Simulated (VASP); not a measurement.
```
CELL_PARAMETERS angstrom
      0.00000     2.67987     2.67987
      2.67987     0.00000     2.67987
      2.67987     2.67987     0.00000
ATOMIC_POSITIONS crystal
  Ge 0.00000 0.00000 0.00000
  V  0.50000 0.50000 0.50000
```
Starting moments (μB, in the order of the record's atoms Ge V): 0.0 2.0.

Level of theory: PBEsol GGA, VASP's PBE PAW potentials (set 64) (plane waves; VASP 6.6.1). Run with 400 eV cut-off, 11×11×11 Γ-centred mesh, first-order Methfessel-Paxton smearing of 0.10 eV, potentials Ge_d V_sv.

Energy and stress use the plane-wave basis of the starting cell.

Problem. The ions, cell shape and volume are relaxed. What does this cell relax into?

Solution. 
```
CELL_PARAMETERS angstrom
      0.00000     2.47580     2.47580
      2.47580     0.00000     2.47580
      2.47580     2.47580     0.00000
ATOMIC_POSITIONS crystal
  Ge 0.00000 0.00000 0.00000
  V  0.50000 0.50000 0.50000
```
Space group Fm-3m (225), at a tolerance of 0.03 Å. The cell ends with 0.00 μB, on the sites 0.00 0.00 μB.

Problem. How do energy and volume change from the first to the last step?

Solution. The energy (σ→0) changes by -308.2 meV/atom and the volume by -21.1 %, in 6 ionic steps.

```json
[
 {"step": "1", "E(σ→0) (eV)": "-13.8763", "max force (eV/Å)": "0.000", "pressure (GPa)": "-19.23", "volume (Å³)": "38.49"},
 {"step": "2", "E(σ→0) (eV)": "-14.2847", "max force (eV/Å)": "0.000", "pressure (GPa)": "21.55", "volume (Å³)": "27.00"},
 {"step": "3", "E(σ→0) (eV)": "-14.4927", "max force (eV/Å)": "0.000", "pressure (GPa)": "-0.37", "volume (Å³)": "30.43"},
 {"step": "4", "E(σ→0) (eV)": "-14.4927", "max force (eV/Å)": "0.000", "pressure (GPa)": "0.41", "volume (Å³)": "30.28"},
 {"step": "5", "E(σ→0) (eV)": "-14.4926", "max force (eV/Å)": "0.000", "pressure (GPa)": "-0.40", "volume (Å³)": "30.44"},
 {"step": "6", "E(σ→0) (eV)": "-14.4928", "max force (eV/Å)": "0.000", "pressure (GPa)": "0.06", "volume (Å³)": "30.35"}
]
```

The structure was generated: VGe was put into the rocksalt type (Fm-3m), which need not be its known phase. This run relaxes it. Symmetry was kept, so distortions that lower it aren't found.
